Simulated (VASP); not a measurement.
All values below come from vdW-DF-cx, VASP's PBE PAW potentials (set 64) (plane waves; VASP).

The input files of a VASP run:

File KPOINTS:
```
Automatic mesh
0
Gamma
9 9 7
0 0 0
```

### INCAR
```
SYSTEM = P
PREC = Accurate
ENCUT = 520
EDIFF = 1E-6
NELM = 100
ALGO = Normal
LREAL = .FALSE.
LASPH = .TRUE.
ISMEAR = 1
SIGMA = 0.1
GGA = CX
LUSE_VDW = .TRUE.
AGGAC = 0.0
LWAVE = .FALSE.
LCHARG = .FALSE.
IBRION = 2
ISIF = 3
NSW = 60
EDIFFG = -0.02
```

### POSCAR
```
P
1.0
  1.6997980731  -5.1459351497   0.0000000000
  1.6997980731   5.1459351497   0.0000000000
  0.0000000000   0.0000000000   3.9827948461
P
4
Cartesian
  1.6997980731   4.0553605283   3.7229505400
  1.6997980731   1.0905746214   1.7315531169
  1.6997980731  -1.0905746214   2.2512417292
  1.6997980731  -4.0553605283   0.2598443061
```

POTCAR, in this order: P (PBE.64 set). Program: vasp_std.

Output of the run:

OUTCAR:
```
 ion  position               nearest neighbor table
   1  0.106  0.894  0.935-   4 2.24   3 2.25   3 2.25
   2  0.394  0.606  0.435-   3 2.24   4 2.25   4 2.25
   3  0.606  0.394  0.565-   2 2.24   1 2.25   1 2.25
   4  0.894  0.106  0.065-   1 2.24   2 2.25   2 2.25
  LATTYP: Found a base centered orthorhombic cell.
 ALAT       =     3.3995961462
 B/A-ratio  =     3.0273802701
 C/A-ratio  =     1.1715494061
 Subroutine PRICEL returns:
 Original cell was already a primitive cell.
 Subroutine GETGRP returns: Found  8 space group operations
The static configuration has the point symmetry C_2h.
 The point group associated with its full space group is D_2h.
The dynamic configuration has the point symmetry C_2h.
 Subroutine INISYM returns: Found  8 space group operations
 Subroutine IBZKPT returns following result:
 Found    100 irreducible k-points:

 Following reciprocal coordinates:
            Coordinates               Weight
  0.000000  0.000000  0.000000      1.000000
  0.111111  0.000000  0.000000      4.000000
  0.222222  0.000000  0.000000      4.000000
  0.333333  0.000000  0.000000      4.000000
  0.444444  0.000000  0.000000      4.000000
  0.111111  0.111111  0.000000      2.000000
  0.222222  0.111111  0.000000      4.000000
  0.333333  0.111111  0.000000      4.000000
  0.444444  0.111111  0.000000      4.000000
 -0.444444  0.111111  0.000000      4.000000
 -0.333333  0.111111  0.000000      4.000000
 -0.222222  0.111111  0.000000      4.000000
 -0.111111  0.111111  0.000000      2.000000
  0.222222  0.222222  0.000000      2.000000
  0.333333  0.222222  0.000000      4.000000
  0.444444  0.222222  0.000000      4.000000
 -0.444444  0.222222  0.000000      4.000000
 -0.333333  0.222222  0.000000      4.000000
 -0.222222  0.222222  0.000000      2.000000
  0.333333  0.333333  0.000000      2.000000
  0.444444  0.333333  0.000000      4.000000
 -0.444444  0.333333  0.000000      4.000000
 -0.333333  0.333333  0.000000      2.000000
  0.444444  0.444444  0.000000      2.000000
 -0.444444  0.444444  0.000000      2.000000
  0.000000  0.000000  0.142857      2.000000
  0.111111  0.000000  0.142857      8.000000
  0.222222  0.000000  0.142857      8.000000
  0.333333  0.000000  0.142857      8.000000
  0.444444  0.000000  0.142857      8.000000
  0.111111  0.111111  0.142857      4.000000
  0.222222  0.111111  0.142857      8.000000
  0.333333  0.111111  0.142857      8.000000
  0.444444  0.111111  0.142857      8.000000
 -0.444444  0.111111  0.142857      8.000000
 -0.333333  0.111111  0.142857      8.000000
 -0.222222  0.111111  0.142857      8.000000
 -0.111111  0.111111  0.142857      4.000000
  0.222222  0.222222  0.142857      4.000000
  0.333333  0.222222  0.142857      8.000000
   k-points           NKPTS =    100   k-points in BZ     NKDIM =    100   number of bands    NBANDS=     14
   number of dos      NEDOS =    301   number of ions     NIONS =      4
   total plane-waves  NPLWV =  48000
   dimension x,y,z NGX =    40 NGY =   40 NGZ =   30
   dimension x,y,z NGXF=    80 NGYF=   80 NGZF=   60
   ions per type =               4
   PREC   = accura    normal or accurate (medium, high low for compatibility)
   ISTART =      0    job   : 0-new  1-cont  2-samecut
   ICHARG =      2    charge: 1-file 2-atom 10-const
   ISPIN  =      1    spin polarized calculation?
   LNONCOLLINEAR =      F non collinear calculations
   LSORBIT =      F    spin-orbit coupling
   INIWAV =      1    electr: 0-lowe 1-rand  2-diag
   ENCUT  =  520.0 eV  38.22 Ry    6.18 a.u.  10.08 10.08  7.41*2*pi/ulx,y,z
...
```

### OSZICAR
```
...
DAV:   6    -0.167169754974E+02    0.24345E-05   -0.45996E-06  3316   0.152E-02    0.802E-03
DAV:   7    -0.167169748545E+02    0.64283E-06   -0.34060E-07  1940   0.426E-03
   2 F= -.16716975E+02 E0= -.16717061E+02  d E =-.896187E-02
       N       E                     dE             d eps       ncg     rms          rms(c)
DAV:   1    -0.167173298676E+02   -0.35437E-03   -0.87550E-03  3118   0.554E-01    0.914E-02
DAV:   2    -0.167172108034E+02    0.11906E-03   -0.43344E-04  3648   0.137E-01    0.535E-02
DAV:   3    -0.167171530210E+02    0.57782E-04   -0.12380E-04  3202   0.634E-02    0.105E-02
DAV:   4    -0.167171533649E+02   -0.34394E-06   -0.55410E-06  3628   0.163E-02
   3 F= -.16717153E+02 E0= -.16717241E+02  d E =-.914038E-02
       N       E                     dE             d eps       ncg     rms          rms(c)
DAV:   1    -0.167277692497E+02   -0.10616E-01   -0.47190E-01  2932   0.377E+00    0.357E-01
DAV:   2    -0.167273402135E+02    0.42904E-03   -0.19653E-02  3696   0.101E+00    0.171E-01
DAV:   3    -0.167264886563E+02    0.85156E-03   -0.19596E-03  3554   0.269E-01    0.644E-02
DAV:   4    -0.167264871637E+02    0.14926E-05   -0.32134E-04  3640   0.116E-01    0.340E-02
DAV:   5    -0.167264900514E+02   -0.28876E-05   -0.20331E-05  3410   0.328E-02    0.168E-02
DAV:   6    -0.167264907691E+02   -0.71769E-06   -0.34782E-06  3344   0.128E-02
   4 F= -.16726491E+02 E0= -.16726473E+02  d E =-.933740E-02
       N       E                     dE             d eps       ncg     rms          rms(c)
DAV:   1    -0.167447333395E+02   -0.18243E-01   -0.26418E+00  2920   0.892E+00    0.830E-01
DAV:   2    -0.167427485957E+02    0.19847E-02   -0.10849E-01  3700   0.239E+00    0.400E-01
DAV:   3    -0.167381505810E+02    0.45980E-02   -0.10630E-02  3490   0.625E-01    0.152E-01
DAV:   4    -0.167381511883E+02   -0.60724E-06   -0.17389E-03  3642   0.270E-01    0.788E-02
DAV:   5    -0.167381721146E+02   -0.20926E-04   -0.11150E-04  3400   0.767E-02    0.374E-02
DAV:   6    -0.167381764795E+02   -0.43649E-05   -0.18991E-05  3660   0.297E-02    0.112E-02
DAV:   7    -0.167381770309E+02   -0.55145E-06   -0.15055E-06  2166   0.903E-03
   5 F= -.16738177E+02 E0= -.16738010E+02  d E =-.210237E-01
       N       E                     dE             d eps       ncg     rms          rms(c)
DAV:   1    -0.167390706563E+02   -0.89418E-03   -0.16871E-01  2866   0.225E+00    0.206E-01
DAV:   2    -0.167389394507E+02    0.13121E-03   -0.69130E-03  3724   0.608E-01    0.101E-01
DAV:   3    -0.167386501790E+02    0.28927E-03   -0.69573E-04  3508   0.160E-01    0.389E-02
DAV:   4    -0.167386509353E+02   -0.75629E-06   -0.11374E-04  3672   0.694E-02    0.208E-02
DAV:   5    -0.167386519908E+02   -0.10555E-05   -0.69121E-06  3284   0.191E-02    0.102E-02
DAV:   6    -0.167386521404E+02   -0.14961E-06   -0.11851E-06  1982   0.788E-03
   6 F= -.16738652E+02 E0= -.16738485E+02  d E =-.214988E-01
       N       E                     dE             d eps       ncg     rms          rms(c)
DAV:   1    -0.167397857178E+02   -0.11337E-02   -0.10422E+00  2986   0.594E+00    0.764E-01
DAV:   2    -0.167408334196E+02   -0.10477E-02   -0.61233E-02  3718   0.178E+00    0.271E-01
DAV:   3    -0.167386199640E+02    0.22135E-02   -0.28593E-03  3386   0.376E-01    0.134E-01
DAV:   4    -0.167380925741E+02    0.52739E-03   -0.20877E-03  3544   0.280E-01    0.541E-02
DAV:   5    -0.167381022700E+02   -0.96959E-05   -0.26321E-04  3370   0.111E-01    0.307E-02
DAV:   6    -0.167380966018E+02    0.56682E-05   -0.26651E-05  3656   0.371E-02    0.147E-02
DAV:   7    -0.167380968440E+02   -0.24222E-06   -0.39690E-06  3202   0.128E-02
   7 F= -.16738097E+02 E0= -.16737895E+02  d E =0.555296E-03
       N       E                     dE             d eps       ncg     rms          rms(c)
DAV:   1    -0.167413473003E+02   -0.32507E-02   -0.29272E-01  3028   0.314E+00    0.397E-01
DAV:   2    -0.167415362493E+02   -0.18895E-03   -0.16930E-02  3718   0.940E-01    0.136E-01
DAV:   3    -0.167408902670E+02    0.64598E-03   -0.88680E-04  3402   0.208E-01    0.650E-02
DAV:   4    -0.167407653069E+02    0.12496E-03   -0.53636E-04  3562   0.142E-01    0.333E-02
DAV:   5    -0.167407703434E+02   -0.50365E-05   -0.59542E-05  3394   0.529E-02    0.149E-02
DAV:   6    -0.167407693153E+02    0.10280E-05   -0.77209E-06  3514   0.196E-02    0.595E-03
DAV:   7    -0.167407694886E+02   -0.17327E-06   -0.66416E-07  1772   0.651E-03
   8 F= -.16740769E+02 E0= -.16740584E+02  d E =-.211735E-02
       N       E                     dE             d eps       ncg     rms          rms(c)
DAV:   1    -0.167427483342E+02   -0.19790E-02   -0.73829E-02  2866   0.152E+00    0.207E-01
DAV:   2    -0.167420668563E+02    0.68148E-03   -0.35283E-03  3802   0.421E-01    0.125E-01
DAV:   3    -0.167416938116E+02    0.37304E-03   -0.43448E-04  3094   0.122E-01    0.474E-02
DAV:   4    -0.167416384115E+02    0.55400E-04   -0.12723E-04  3616   0.648E-02    0.237E-02
DAV:   5    -0.167416351049E+02    0.33066E-05   -0.59254E-06  3490   0.174E-02    0.347E-03
DAV:   6    -0.167416350399E+02    0.64986E-07   -0.13850E-06  2036   0.781E-03
   9 F= -.16741635E+02 E0= -.16741462E+02  d E =-.865551E-03
       N       E                     dE             d eps       ncg     rms          rms(c)
DAV:   1    -0.167419262163E+02   -0.29111E-03   -0.13476E-02  2878   0.649E-01    0.881E-02
DAV:   2    -0.167418026389E+02    0.12358E-03   -0.64121E-04  3814   0.179E-01    0.521E-02
DAV:   3    -0.167417345269E+02    0.68112E-04   -0.80919E-05  3112   0.524E-02    0.194E-02
DAV:   4    -0.167417243647E+02    0.10162E-04   -0.22305E-05  3604   0.272E-02    0.104E-02
DAV:   5    -0.167417230407E+02    0.13240E-05   -0.94581E-07  1994   0.734E-03    0.917E-04
DAV:   6    -0.167417230271E+02    0.13618E-07   -0.26700E-07  1586   0.392E-03
  10 F= -.16741723E+02 E0= -.16741563E+02  d E =-.953538E-03
       N       E                     dE             d eps       ncg     rms          rms(c)
DAV:   1    -0.167421031209E+02   -0.38008E-03   -0.78359E-02  2812   0.156E+00    0.141E-01
DAV:   2    -0.167423473534E+02   -0.24423E-03   -0.42906E-03  3730   0.468E-01    0.554E-02
DAV:   3    -0.167422684476E+02    0.78906E-04   -0.13107E-04  3380   0.830E-02    0.373E-02
DAV:   4    -0.167422500544E+02    0.18393E-04   -0.94808E-05  3592   0.587E-02    0.144E-02
DAV:   5    -0.167422503404E+02   -0.28603E-06   -0.15478E-05  3314   0.264E-02    0.877E-03
DAV:   6    -0.167422503245E+02    0.15957E-07   -0.98445E-07  1924   0.724E-03
  11 F= -.16742250E+02 E0= -.16742106E+02  d E =-.527297E-03
       N       E                     dE             d eps       ncg     rms          rms(c)
DAV:   1    -0.167422560773E+02   -0.57369E-05   -0.14032E-03  2830   0.209E-01    0.212E-02
DAV:   2    -0.167422605895E+02   -0.45121E-05   -0.75609E-05  3748   0.625E-02    0.794E-03
DAV:   3    -0.167422592615E+02    0.13280E-05   -0.24488E-06  2470   0.116E-02    0.471E-03
DAV:   4    -0.167422591194E+02    0.14213E-06   -0.20521E-06  1950   0.924E-03
  12 F= -.16742259E+02 E0= -.16742117E+02  d E =-.536092E-03
       N       E                     dE             d eps       ncg     rms          rms(c)
DAV:   1    -0.167437850133E+02   -0.15258E-02   -0.73547E-02  2800   0.150E+00    0.176E-01
DAV:   2    -0.167430068005E+02    0.77821E-03   -0.35808E-03  3478   0.428E-01    0.101E-01
DAV:   3    -0.167426142852E+02    0.39252E-03   -0.85910E-04  3304   0.175E-01    0.369E-02
DAV:   4    -0.167425969256E+02    0.17360E-04   -0.12034E-04  3706   0.709E-02    0.203E-02
DAV:   5    -0.167425950485E+02    0.18771E-05   -0.55189E-06  3418   0.161E-02    0.967E-03
DAV:   6    -0.167425945116E+02    0.53695E-06   -0.77839E-07  1880   0.619E-03
  13 F= -.16742595E+02 E0= -.16742461E+02  d E =-.335392E-03
```

File OUTCAR:
```
------------------------ aborting loop because EDIFF is reached ----------------------------------------
  FORCE on cell =-STRESS in cart. coord.  units (eV):
  Direction    XX          YY          ZZ          XY          YZ          ZX
  --------------------------------------------------------------------------------------
  Total        0.0125846     -0.0031339      0.0102295      0.0000000      0.0000000      0.0000000
  in kB        0.2768367     -0.0689386      0.2250283      0.0000000      0.0000000      0.0000000
  external PRESSURE =       0.1443088 kB  Pullay stress =       0.0000000 kB
  volume of cell :       72.83
      direct lattice vectors                 reciprocal lattice vectors
     1.665320812 -5.159573797 -0.000000000     0.300242450 -0.096907229 -0.000000000
     1.665320812  5.159573797  0.000000000     0.300242450  0.096907229  0.000000000
     0.000000000 -0.000000000  4.238243982     0.000000000 -0.000000000  0.235946775
 POSITION                                       TOTAL-FORCE (eV/Angst)
 -----------------------------------------------------------------------------------
      1.66532      4.07289      3.92539         0.000000      0.002744      0.004280
      1.66532      1.08669      1.80627         0.000000     -0.002744      0.004280
      1.66532     -1.08669      2.43198         0.000000      0.002744     -0.004280
      1.66532     -4.07289      0.31286         0.000000     -0.002744     -0.004280
 -----------------------------------------------------------------------------------
    total drift:                                0.000000      0.000000      0.000000
  FREE ENERGIE OF THE ION-ELECTRON SYSTEM (eV)
  ---------------------------------------------------
  free  energy   TOTEN  =       -16.7425945116 eV

  energy  without entropy=      -16.7421952663  energy(sigma->0) =      -16.74246143

 reached required accuracy - stopping structural energy minimisation
```
(Selected blocks of OUTCAR.)

### CONTCAR
```
P
   1.00000000000000
     1.6653208119210856   -5.1595737970008715   -0.0000000000000000
     1.6653208119210856    5.1595737970008715    0.0000000000000000
     0.0000000000000000   -0.0000000000000000    4.2382439819218112
  P
     4
Direct
     0.1053079041639227    0.8946920958360775    0.9261825243016989
     0.3946920958360773    0.6053079041639225    0.4261825243016987
     0.6053079041639225    0.3946920958360773    0.5738174756983011
     0.8946920958360775    0.1053079041639227    0.0738174756983013
```

OUTCAR:
```
 val. band max:        7.0018416805   @ k =  -0.4444   0.3333   0.0000

 cond. band min:       7.0470648786   @ k =   0.4444   0.2222   0.0000


 Fermi energy:         7.0177288161

 k-point     1 :       0.0000    0.0000    0.0000
  band No.  band energies     occupation
      1      -8.7946      2.00000
      2      -5.5787      2.00000
      3      -2.1733      2.00000
      4      -0.1138      2.00000
      5       2.0013      2.00000
      6       2.6109      2.00000
      7       3.0250      2.00000
      8       4.1507      2.00000
      9       4.4342      2.00000
     10       5.6410      2.00000
     11       7.9661     -0.00000
     12       8.2714     -0.00000
     13       8.9520     -0.00000
     14      10.3244      0.00000

 k-point     2 :       0.1111    0.0000    0.0000
  band No.  band energies     occupation
      1      -8.6404      2.00000
      2      -5.4536      2.00000
      3      -2.2973      2.00000
      4       0.0445      2.00000
      5       2.0092      2.00000
      6       2.1413      2.00000
      7       2.3963      2.00000
      8       4.1649      2.00000
      9       4.2147      2.00000
     10       5.8037      2.00000
     11       8.1279     -0.00000
     12       9.2863      0.00000
     13       9.6076      0.00000
     14       9.9889      0.00000

 k-point     3 :       0.2222    0.0000    0.0000
  band No.  band energies     occupation
      1      -8.1815      2.00000
      2      -5.0762      2.00000
      3      -2.8353      2.00000
      4       0.5044      2.00000
      5       0.5653      2.00000
      6       1.6293      2.00000
      7       2.5364      2.00000
      8       4.0487      2.00000
      9       4.3728      2.00000
     10       5.8810      2.00000
     11       8.1281     -0.00000
     12       8.7776     -0.00000
     13       9.7549      0.00000
     14      10.2170      0.00000

 k-point     4 :       0.3333    0.0000    0.0000
  band No.  band energies     occupation
...
```

Energy and stress use the plane-wave basis of the starting cell.

The compound is P in the black structure. This run relaxes it. Symmetry was kept, so distortions that lower it aren't found. The start is the result of an earlier pass.
